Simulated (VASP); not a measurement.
# Lu12NO in VASP: single point with PBE

Aim: the single point of Lu12NO with PBE.

Program: VASP 6.6.1. These are calculated values, not measurements. Logs are shortened: lines on timing, memory, paths and dates and some standing lists are left out, and cuts for length are marked.

### 1 The cell of the first run

The cell holds a slab with vacuum, 14 atoms: a = 7.020 Å, b = 7.020 Å, c = 20.563 Å, α = 90.00°, β = 90.00°, γ = 60.00°.

### 2 Single point, PBE

Contents of INCAR:

```
SYSTEM = Lu12NO
PREC = Accurate
ENCUT = 520
EDIFF = 1E-6
ISMEAR = -1
SIGMA = 0.05
LREAL = .False.
LASPH = .True.
NELM = 80
ALGO = Normal
ISIF = 2
LWAVE = .False.
LCHARG = .False.
GGA = PE
NBANDS = 168
NCORE = 4
```

Contents of KPOINTS:

```
Automatic mesh
0
Gamma
  2 2 1
  0 0 0
```

Contents of POSCAR:

```
Lu12NO
1.0
    7.0200000000      0.0000000000      0.0000000000
    3.5100000000      6.0794980000      0.0000000000
    0.0000000000      0.0000000000     20.5633500000
Lu N O
12 1 1
Direct
    0.0000000000      0.0000000000      0.0486302086
    0.5000000000      0.0000000000      0.0486302086
    0.0000040299      0.4999919401      0.0486302086
    0.5000040299      0.4999919401      0.0486302086
   -0.1620767896      0.3295666846      0.1826161593
    0.3315412858      0.3299943515      0.1822368437
   -0.1664541725      0.8339339860      0.1819061583
    0.3303871240      0.8387699116      0.1827815020
   -0.0045645525      0.0047701307      0.3152453272
    0.5028536225     -0.0080434273      0.3139323116
   -0.0200129359      0.5029033647      0.3183187564
    0.4808612934      0.4975081824      0.2923259099
    0.9544596439      0.5438442450      0.4190367815
    0.8629163736      0.5479564267      0.4701033635
```

Potentials or basis: VASP PAW PBE potentials, release 64 (Lu, N, O).

The run is started by

```console
$ cat potpaw_PBE.64/Lu/POTCAR potpaw_PBE.64/N/POTCAR potpaw_PBE.64/O/POTCAR > POTCAR
$ mpirun -np 4 vasp_std > vasp.out
```

OUTCAR:

```text
SYSTEM = Lu12NO
   PREC = Accurate
   ENCUT = 520
   EDIFF = 1E-6
   ISMEAR = -1
   LREAL = .False.
   LASPH = .True.
   NELM = 80
   ISIF = 2
   GGA = PE

 ion  position               nearest neighbor table
   1  0.000  0.000  0.049-   7 3.41   5 3.41   8 3.41   3 3.51   4 3.51   2 3.51   2 3.51   4 3.51
                             3 3.51
   2  0.500  0.000  0.049-   6 3.40   7 3.41   8 3.41   4 3.51   3 3.51   1 3.51   1 3.51   3 3.51
                             4 3.51
   3  0.000  0.500  0.049-   6 3.41   7 3.41   5 3.42   1 3.51   2 3.51   4 3.51   4 3.51   2 3.51
                             1 3.51
   4  0.500  0.500  0.049-   6 3.43   5 3.44   8 3.44   2 3.51   1 3.51   3 3.51   3 3.51   1 3.51
                             2 3.51
   5  0.838  0.330  0.183-  12 3.13   9 3.37  11 3.39   1 3.41   3 3.42   4 3.44   8 3.45   6 3.47
                             7 3.49   7 3.53   6 3.55   8 3.57
   6  0.332  0.330  0.182-  12 2.97  10 3.40   2 3.40   3 3.41   4 3.43   8 3.45   5 3.47   7 3.50
                             7 3.52  11 3.52   5 3.55   8 3.57
   7  0.834  0.834  0.182-  10 3.38   1 3.41   9 3.41   2 3.41   3 3.41  11 3.45   5 3.49   6 3.50
                             8 3.50   8 3.52   6 3.52   5 3.53
   8  0.330  0.839  0.183-  12 3.07  10 3.35   9 3.40   1 3.41   2 3.41   4 3.44   5 3.45   6 3.45
                             7 3.50   7 3.52   6 3.57   5 3.57
   9  0.995  0.005  0.315-   5 3.37   8 3.40   7 3.41  11 3.44  10 3.50  10 3.52  12 3.52  12 3.57
                            11 3.58
  10  0.503  0.992  0.314-   8 3.35   7 3.38  11 3.39   6 3.40  12 3.50   9 3.50   9 3.52  12 3.58
                            11 3.63
  11  0.980  0.503  0.318-  13 2.09   5 3.39  10 3.39   9 3.44   7 3.45   6 3.52  12 3.54  12 3.56
                             9 3.58  10 3.63
  12  0.481  0.498  0.292-   6 2.97   8 3.07   5 3.13  10 3.50   9 3.52  11 3.54  11 3.56   9 3.57
                            10 3.58
  13  0.954  0.544  0.419-  14 1.22  11 2.09
  14  0.863  0.548  0.470-  13 1.22

  LATTYP: Found a hexagonal cell.
 ALAT       =     7.0199997103
 C/A-ratio  =     2.9292522577

  Lattice vectors:

 A1 = (  -3.5100000000,  -6.0794980000,   0.0000000000)
 A2 = (   7.0200000000,   0.0000000000,   0.0000000000)
 A3 = (   0.0000000000,   0.0000000000,  20.5633500000)

Analysis of symmetry for initial positions (statically):
=====================================================================
 Subroutine PRICEL returns:
 Original cell was already a primitive cell.

 Routine SETGRP: Setting up the symmetry group for a
 hexagonal supercell.

 Subroutine GETGRP returns: Found  1 space group operations
 (whereof  1 operations were pure point group operations)
 out of a pool of 24 trial point group operations.

The static configuration has the point symmetry C_1 .

Analysis of symmetry for dynamics (positions and initial velocities):
=====================================================================
 Subroutine PRICEL returns:
 Original cell was already a primitive cell.

 Routine SETGRP: Setting up the symmetry group for a
 hexagonal supercell.

 Subroutine GETGRP returns: Found  1 space group operations
 (whereof  1 operations were pure point group operations)
 out of a pool of 24 trial point group operations.

The dynamic configuration has the point symmetry C_1 .

 Subroutine INISYM returns: Found  1 space group operations
 (whereof  1 operations are pure point group operations),
 and found     1 'primitive' translations

----------------------------------------------------------------------------------------

                                     Primitive cell

  volume of cell :     877.6042

  direct lattice vectors                    reciprocal lattice vectors
     7.020000000  0.000000000  0.000000000     0.142450142 -0.082243633  0.000000000
     3.510000000  6.079498000  0.000000000     0.000000000  0.164487265  0.000000000
     0.000000000  0.000000000 20.563350000     0.000000000  0.000000000  0.048630209

  length of vectors
     7.020000000  7.019999710 20.563350000     0.164487258  0.164487265  0.048630209

  position of ions in fractional coordinates (direct lattice)
     0.000000000  0.000000000  0.048630209
     0.500000000  0.000000000  0.048630209
     0.000004030  0.499991940  0.048630209
     0.500004030  0.499991940  0.048630209
     0.837923210  0.329566685  0.182616159
     0.331541286  0.329994351  0.182236844
     0.833545827  0.833933986  0.181906158
     0.330387124  0.838769912  0.182781502
     0.995435448  0.004770131  0.315245327
     0.502853622  0.991956573  0.313932312
     0.979987064  0.502903365  0.318318756
     0.480861293  0.497508182  0.292325910
     0.954459644  0.543844245  0.419036781
     0.862916374  0.547956427  0.470103364

  ion indices of the primitive-cell ions
   primitive index   ion index
                 1           1
                 2           2
                 3           3
                 4           4
                 5           5
                 6           6
                 7           7
                 8           8
                 9           9
                10          10
                11          11
                12          12
                13          13
                14          14

----------------------------------------------------------------------------------------

 KPOINTS: Automatic mesh

Automatic generation of k-mesh.
 Grid dimensions read from file:
 generate k-points for:    2    2    1

 Generating k-lattice:

  Cartesian coordinates                     Fractional coordinates (reciprocal lattice)
     0.071225071 -0.041121816  0.000000000     0.500000000  0.000000000  0.000000000
     0.000000000  0.082243633  0.000000000     0.000000000  0.500000000  0.000000000
     0.000000000  0.000000000  0.048630209     0.000000000  0.000000000  1.000000000

  Length of vectors
     0.082243629  0.082243633  0.048630209

  Shift w.r.t. Gamma in fractional coordinates (k-lattice)
     0.000000000  0.000000000  0.000000000

 Subroutine IBZKPT returns following result:
 ===========================================

 Found      4 irreducible k-points:

 Following reciprocal coordinates:
            Coordinates               Weight
  0.000000  0.000000  0.000000      1.000000
  0.500000 -0.000000  0.000000      1.000000
  0.500000  0.500000  0.000000      1.000000
  0.000000  0.500000  0.000000      1.000000
   k-points           NKPTS =      4   k-points in BZ     NKDIM =      4   number of bands    NBANDS=    168
   number of dos      NEDOS =    301   number of ions     NIONS =     14
   total plane-waves  NPLWV = 466560
   dimension x,y,z NGX =    54 NGY =   54 NGZ =  160
   dimension x,y,z NGXF=   108 NGYF=  108 NGZF=  320
   ions per type =              12   1   1
   NGX,Y,Z   is equivalent  to a cutoff of  12.79, 12.79, 12.94 a.u.
   NGXF,Y,Z  is equivalent  to a cutoff of  25.58, 25.58, 25.87 a.u.
 SYSTEM =  Lu12NO
   PREC   = accura    normal or accurate (medium, high low for compatibility)
   ISTART =      0    job   : 0-new  1-cont  2-samecut
   ICHARG =      2    charge: 1-file 2-atom 10-const
   ISPIN  =      1    spin polarized calculation?
   LNONCOLLINEAR =      F non collinear calculations
   LSORBIT =      F    spin-orbit coupling
   LASPH  =      T    aspherical Exc in radial PAW
   ENCUT  =  520.0 eV  38.22 Ry    6.18 a.u.  13.05 13.05 38.23*2*pi/ulx,y,z
   NELM   =     80;   NELMIN=  2; NELMDL= -5     # of ELM steps
   EDIFF  = 0.1E-05   stopping-criterion for ELM
   LREAL  =      F    real-space projection
   EDIFFG = 0.1E-04   stopping-criterion for IOM
   NSW    =      0    number of steps for IOM
   IBRION =     -1    ionic relax: 0-MD 1-quasi-New 2-CG
   NFREE  =      0    steps in history (QN), initial steepest desc. (CG)
   ISIF   =      2    stress and relaxation
   ISYM   =      2    0-nonsym 1-usesym 2-fastsym
   POTIM  = 0.5000    time-step for ionic-motion
   TEBEG  =    0.0;   TEEND  =   0.0 temperature during run
   PSTRESS=    0.0 pullay stress
   NELECT =     311.0000    total number of electrons
   NUPDOWN=      -1.0000    fix difference up-down
   EMIN   =  10.00;   EMAX   =-10.00  energy-range for DOS
   EFERMI =   0.00;   METHOD = LEGACY
   ISMEAR =    -1;   SIGMA  =   0.05  broadening in eV -4-tet -1-fermi 0-gaus
   EFERMI_NEDOS =   21; number of points for ismear=-14 and -15
   IALGO  =     38    algorithm
   IMIX   =      4    mixing-type and parameters
     AMIX     =   0.40;   BMIX     =  1.00
     AMIX_MAG =   1.60;   BMIX_MAG =  1.00
  volume/ion in A,a.u.               =      62.69       423.03
  Fermi-wavevector in a.u.,A,eV,Ry     =   1.158498  2.189244 18.260628  1.342118
  Thomas-Fermi vector in A             =   2.295100
   LORBIT       =      0    0 simple, 1 ext, 2 COOP (PROOUT), +10 PAW based schemes
   GGA     = PE    functional components
   LHFCALC =     F    Hartree Fock is set to
   AEXX    =    0.0000 exact exchange contribution
   IVDW    =     0    specifies the selected vdW correction
   LEPSILON=     F    determine dielectric tensor
   LRPA    =     F    only Hartree local field effects (RPA)
 non-spin polarized calculation
  energy-cutoff  :      520.00
  volume of cell :      877.60
 maximum number of plane-waves:     23604
 NGX is ok and might be reduce to    54
   NGX = 27   NGY = 27   NGZ = 77

 number of electron     310.9999949 magnetization

 Free energy of the ion-electron system (eV)
  ---------------------------------------------------
  ext. energy  EPLUGINS =         0.00000000
  ---------------------------------------------------
  free energy    TOTEN  =       -61.91460465 eV

  energy without entropy =      -61.65603705  energy(sigma->0) =      -61.78532085

 E-fermi :  -1.2022     XC(G=0):  -5.3451

 val. band max:       -1.2024271919   @ k =   0.5000   0.5000   0.0000
 cond. band min:      -1.1887391266   @ k =   0.0000   0.5000   0.0000
 fundamental gap:      0.0136880653
 Fermi energy:        -1.2022428571

 k-point     1 :       0.0000    0.0000    0.0000
  band No.  band energies     occupation
      1     -58.0057      2.00000
      2     -57.9816      2.00000
      3     -57.8979      2.00000
      4     -57.8677      2.00000
      5     -57.8583      2.00000
      6     -57.8562      2.00000
[... 159 lines left out ...]
    166       0.1557      0.00000
    167       0.2194      0.00000

 k-point     2 :       0.5000   -0.0000    0.0000
  band No.  band energies     occupation
      1     -58.0051      2.00000
      2     -57.9822      2.00000
      3     -57.8968      2.00000
      4     -57.8639      2.00000
      5     -57.8631      2.00000
      6     -57.8562      2.00000
[... 159 lines left out ...]
    166      -0.2965      0.00000
    167      -0.2590      0.00000

 k-point     3 :       0.5000    0.5000    0.0000
  band No.  band energies     occupation
      1     -58.0051      2.00000
      2     -57.9822      2.00000
      3     -57.8968      2.00000
      4     -57.8660      2.00000
      5     -57.8599      2.00000
      6     -57.8574      2.00000
[... 159 lines left out ...]
    166      -0.3163      0.00000
    167      -0.2151      0.00000

 k-point     4 :       0.0000    0.5000    0.0000
  band No.  band energies     occupation
      1     -58.0057      2.00000
      2     -57.9816      2.00000
      3     -57.8968      2.00000
      4     -57.8661      2.00000
      5     -57.8594      2.00000
      6     -57.8577      2.00000
[... 159 lines left out ...]
    166      -0.3272      0.00000
    167      -0.2773      0.00000
 [bands above 167 left out]

------------------------ aborting loop because EDIFF is reached ----------------------------------------

  FORCE on cell =-STRESS in cart. coord.  units (eV):
  Direction    XX          YY          ZZ          XY          YZ          ZX
  --------------------------------------------------------------------------------------
  -------------------------------------------------------------------------------------
  Total       -1.7769444     -1.3699476      0.5765340      0.4409384      0.4307510      1.1149739
  in kB       -3.2440365     -2.5010124      1.0525357      0.8049887      0.7863904      2.0355257
  external PRESSURE =      -1.5641710 kB  Pullay stress =       0.0000000 kB

 VOLUME and BASIS-vectors are now :
 -----------------------------------------------------------------------------
  energy-cutoff  :      520.00
  volume of cell :      877.60
      direct lattice vectors                 reciprocal lattice vectors
     7.020000000  0.000000000  0.000000000     0.142450142 -0.082243633  0.000000000
     3.510000000  6.079498000  0.000000000     0.000000000  0.164487265  0.000000000
     0.000000000  0.000000000 20.563350000     0.000000000  0.000000000  0.048630209

 POSITION                                       TOTAL-FORCE (eV/Angst)
 -----------------------------------------------------------------------------------
      0.00000      0.00000      1.00000         0.011137      0.036689      0.187067
      3.51000      0.00000      1.00000        -0.016212      0.020711      0.159044
      1.75500      3.03970      1.00000         0.014025     -0.038533     -0.001456
      5.26500      3.03970      1.00000        -0.007940     -0.030605      0.410791
      7.03900      2.00360      3.75520        -0.118861     -0.026388     -0.494947
      3.48570      2.00620      3.74740        -0.242756     -0.112045     -0.658756
      8.77860      5.06990      3.74060        -0.033167      0.079261     -0.003304
      5.26340      5.09930      3.75860         0.001152      0.083796     -0.627565
      7.00470      0.02900      6.48250        -0.126501     -0.230474      0.075303
      7.01180      6.03060      6.45550        -0.096244      0.145864      0.143435
      8.64470      3.05740      6.54570         0.640950     -0.180601     -0.967375
      5.12190      3.02460      6.01120         0.316894      0.053850      1.417153
      8.60920      3.30630      8.61680        -1.181109      0.148374      0.284789
      7.98100      3.33130      9.66690         0.838632      0.050101      0.075821
 -----------------------------------------------------------------------------------
    total drift:                                0.000881      0.000196      0.001136

  FREE ENERGIE OF THE ION-ELECTRON SYSTEM (eV)
  ---------------------------------------------------
  free  energy   TOTEN  =       -61.9146046487 eV

  energy  without entropy=      -61.6560370490  energy(sigma->0) =      -61.78532085
```

Run time: 12 min. Hardware: 4 MPI ranks of Intel Xeon Platinum 8375C at 2.90GHz (Ice Lake), shared host; peak memory 0.4 GiB.

What came out:

```yaml
Free_energy: -61.9146 eV
Largest_force: 1.453 eV/Å
Band_gap_on_the_k_mesh: zero (an odd number of electrons rules out a gap without spin polarisation)
```

Forces on the atoms (eV/Å):
```
Lu   0.011  0.037  0.187
Lu  -0.016  0.021  0.159
Lu   0.014 -0.039 -0.001
Lu  -0.008 -0.031  0.411
Lu  -0.119 -0.026 -0.495
Lu  -0.243 -0.112 -0.659
Lu  -0.033  0.079 -0.003
Lu   0.001  0.084 -0.628
Lu  -0.127 -0.230  0.075
Lu  -0.096  0.146  0.143
Lu   0.641 -0.181 -0.967
Lu   0.317  0.054  1.417
N   -1.181  0.148  0.285
O    0.839  0.050  0.076
```

Caveat: the k points lie up to 0.52 Å⁻¹ apart, too coarse for converged energies and pressures of a metal; the standard files for N, O and F lose accuracy on very short bonds; there is no dipole correction, which matters where the two faces differ; spin-orbit coupling is left out, which moves the levels of the heavy elements.
